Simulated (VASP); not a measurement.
OSZICAR of a VASP run on CsI (CsCl type):

**OSZICAR**
```
       N       E                     dE             d eps       ncg     rms          rms(c)
DAV:   1     0.778010079610E+02    0.77801E+02   -0.46463E+03   240   0.800E+02
DAV:   2     0.592903127371E+00   -0.77208E+02   -0.74625E+02   360   0.147E+02
DAV:   3    -0.551269952524E+01   -0.61056E+01   -0.60228E+01   304   0.462E+01
DAV:   4    -0.559376585433E+01   -0.81066E-01   -0.81042E-01   284   0.690E+00
DAV:   5    -0.559472920454E+01   -0.96335E-03   -0.96332E-03   312   0.785E-01    0.115E+00
DAV:   6    -0.568104376984E+01   -0.86315E-01   -0.71940E-02   268   0.147E+00    0.600E-01
DAV:   7    -0.568229918933E+01   -0.12554E-02   -0.83686E-03   288   0.552E-01    0.261E-01
DAV:   8    -0.568460733469E+01   -0.23081E-02   -0.49453E-03   280   0.426E-01    0.782E-02
DAV:   9    -0.568503471194E+01   -0.42738E-03   -0.72998E-04   260   0.198E-01    0.602E-02
DAV:  10    -0.568500584428E+01    0.28868E-04   -0.10714E-04   292   0.540E-02    0.304E-02
DAV:  11    -0.568500797794E+01   -0.21337E-05   -0.14066E-05   276   0.251E-02    0.435E-03
DAV:  12    -0.568500768587E+01    0.29208E-06   -0.37207E-07   216   0.444E-03
   1 F= -.56850077E+01 E0= -.56798099E+01  d E =-.103957E-01
```

**Question.** Which electronic solver shows in the log?

**Answer.** It is blocked Davidson (ALGO = Normal, or the opening steps of other solvers). The INCAR had ALGO = Normal.

**Question.** Can the final energy be trusted as converged?

**Answer.** The calculation finished and met its thresholds. It stopped with EDIFF = 1E-6, NELM = 100 (PBE GGA, plane waves, VASP's PBE PAW potentials (set 64)). The cell is charged, with a uniform compensating background.

The compound is CsI in the CsCl type structure. The cell was not relaxed at this level. The run is one of a series of settings (NELECT = 15.5 against the base run), some of them coarse on purpose.
